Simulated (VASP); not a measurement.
All values below come from PBEsol GGA, VASP's PBE PAW potentials (set 64) (plane waves; VASP 6.6.1).

VASP ran on this input.

POSCAR:
```
FeCo
2.7980310
  1.0000000272   0.0000000000   0.0000000000
  0.0000000000   1.0000000272   0.0000000000
  0.0000000000   0.0000000000   1.0000000272
Co Fe
1 1
direct
  0.0000000000   0.0000000000   0.0000000000
  0.5000000000   0.5000000000   0.5000000000
```

**KPOINTS**
```
Automatic mesh
0
G
15 15 15
```

**INCAR**
```
SYSTEM=FeCo
PREC=Accurate; ENCUT=400; LREAL=.FALSE.
LASPH=.TRUE.
EDIFF=1E-7; NELM=100; ALGO=Normal
LMAXMIX=4
ISMEAR=-5
GGA=PS
MAGMOM=1.8 2.7
ISPIN=2
ISIF=2
LWAVE=.FALSE.; LCHARG=.TRUE.; LORBIT=11
NEDOS=601
```

POTCAR, in this order: Co Fe (PBE.64 set). Program: vasp_std.

What VASP printed:

### OSZICAR
```
       N       E                     dE             d eps       ncg     rms          rms(c)
DAV:   1     0.734973060951E+02    0.73497E+02   -0.62801E+03  6902   0.125E+03
DAV:   2    -0.168446296987E+02   -0.90342E+02   -0.83534E+02  6732   0.253E+02
DAV:   3    -0.188972137176E+02   -0.20526E+01   -0.20093E+01  7626   0.546E+01
DAV:   4    -0.189252147973E+02   -0.28001E-01   -0.27985E-01  9230   0.496E+00
DAV:   5    -0.189255745006E+02   -0.35970E-03   -0.35987E-03  7790   0.484E-01    0.169E+01
DAV:   6    -0.169477237154E+02    0.19779E+01   -0.15983E+01  6888   0.786E+01    0.842E+00
DAV:   7    -0.171234613911E+02   -0.17574E+00   -0.35196E+00  7402   0.476E+01    0.107E+01
DAV:   8    -0.167530498196E+02    0.37041E+00   -0.24349E+00  7896   0.365E+01    0.471E+00
DAV:   9    -0.167294999962E+02    0.23550E-01   -0.96909E-02 10012   0.724E+00    0.208E+00
DAV:  10    -0.167136444766E+02    0.15856E-01   -0.12971E-02 10186   0.229E+00    0.507E-01
DAV:  11    -0.167132678815E+02    0.37660E-03   -0.13800E-03  9838   0.715E-01    0.215E-01
DAV:  12    -0.167133274210E+02   -0.59539E-04   -0.11890E-04 10228   0.234E-01    0.710E-02
DAV:  13    -0.167133321835E+02   -0.47626E-05   -0.42965E-05 11296   0.159E-01    0.215E-02
DAV:  14    -0.167133246186E+02    0.75649E-05   -0.93248E-06 11518   0.662E-02    0.763E-03
DAV:  15    -0.167133244968E+02    0.12180E-06   -0.10518E-06  8502   0.216E-02    0.226E-03
DAV:  16    -0.167133243465E+02    0.15035E-06   -0.67941E-08  3590   0.415E-03    0.625E-04
DAV:  17    -0.167133245058E+02   -0.15930E-06   -0.18293E-08  3498   0.187E-03    0.244E-04
DAV:  18    -0.167133245426E+02   -0.36846E-07   -0.48085E-09  3426   0.115E-03
   1 F= -.16713325E+02 E0= -.16713325E+02  d E =0.000000E+00  mag=     4.4213
```

OUTCAR:
```
------------------------ aborting loop because EDIFF is reached ----------------------------------------
  FORCE on cell =-STRESS in cart. coord.  units (eV):
  Direction    XX          YY          ZZ          XY          YZ          ZX
  --------------------------------------------------------------------------------------
  Total       -0.0925349     -0.0925349     -0.0925349      0.0000000      0.0000000     -0.0000000
  in kB       -6.7679701     -6.7679701     -6.7679701      0.0000000      0.0000000     -0.0000000
  external PRESSURE =      -6.7679701 kB  Pullay stress =       0.0000000 kB
  volume of cell :       21.91
      direct lattice vectors                 reciprocal lattice vectors
     2.798031076  0.000000000  0.000000000     0.357394172  0.000000000  0.000000000
     0.000000000  2.798031076  0.000000000     0.000000000  0.357394172  0.000000000
     0.000000000  0.000000000  2.798031076     0.000000000  0.000000000  0.357394172
  FREE ENERGIE OF THE ION-ELECTRON SYSTEM (eV)
  ---------------------------------------------------
  free  energy   TOTEN  =       -16.7133245426 eV

  energy  without entropy=      -16.7133245426  energy(sigma->0) =      -16.71332454

 total charge

# of ion       s       p       d       tot
------------------------------------------
    1        0.504   0.552   7.267   8.323
    2        0.494   0.571   6.197   7.262
--------------------------------------------------
tot          0.998   1.123  13.464  15.585

 magnetization (x)

# of ion       s       p       d       tot
------------------------------------------
    1       -0.010  -0.049   1.790   1.731
    2       -0.003  -0.042   2.726   2.680
--------------------------------------------------
tot         -0.013  -0.091   4.516   4.411
```
(Selected blocks of OUTCAR.)

OUTCAR:
```
 val. band max:        8.5394680052   @ k =   0.3333   0.2667   0.2667

 cond. band min:       8.4857552869   @ k =   0.4667   0.1333   0.0000


 Fermi energy:         8.5452224464

 spin component 1

 k-point     1 :       0.0000    0.0000    0.0000
  band No.  band energies     occupation
      1      -0.8693      1.00000
      2       2.8847      1.00000
      3       2.8847      1.00000
      4       5.3586      1.00000
      5       5.3586      1.00000
      6       5.3586      1.00000
      7       6.5991      1.00000
      8       6.5991      1.00000
      9       7.7415      1.00000
     10       7.7415      1.00000
     11       7.7415      1.00000
     12      17.8758      0.00000
     13      17.8758      0.00000
     14      17.8758      0.00000

 k-point     2 :       0.0667    0.0000    0.0000
  band No.  band energies     occupation
      1      -0.7751      1.00000
      2       2.9236      1.00000
      3       2.9245      1.00000
      4       5.3579      1.00000
      5       5.3579      1.00000
      6       5.3836      1.00000
      7       6.5587      1.00000
      8       6.6151      1.00000
      9       7.6649      1.00000
     10       7.6649      1.00000
     11       7.7145      1.00000
     12      17.1820      0.00000
     13      18.0514      0.00000
     14      18.0514      0.00000

 k-point     3 :       0.1333    0.0000    0.0000
  band No.  band energies     occupation
      1      -0.4964      1.00000
      2       3.0378      1.00000
      3       3.0398      1.00000
      4       5.3584      1.00000
      5       5.3584      1.00000
      6       5.4577      1.00000
      7       6.4392      1.00000
      8       6.6620      1.00000
      9       7.4547      1.00000
     10       7.4547      1.00000
     11       7.6343      1.00000
     12      15.6651      0.00000
     13      18.5590      0.00000
     14      18.5590      0.00000

...
```

For a metal the tetrahedron method with Blöchl corrections gives inexact stress and forces.

The structure comes from a measured FeCo entry (Pm-3m) of the Crystallography Open Database, whose conditions weren't checked. It was relaxed first, which changed the volume by -6 %.
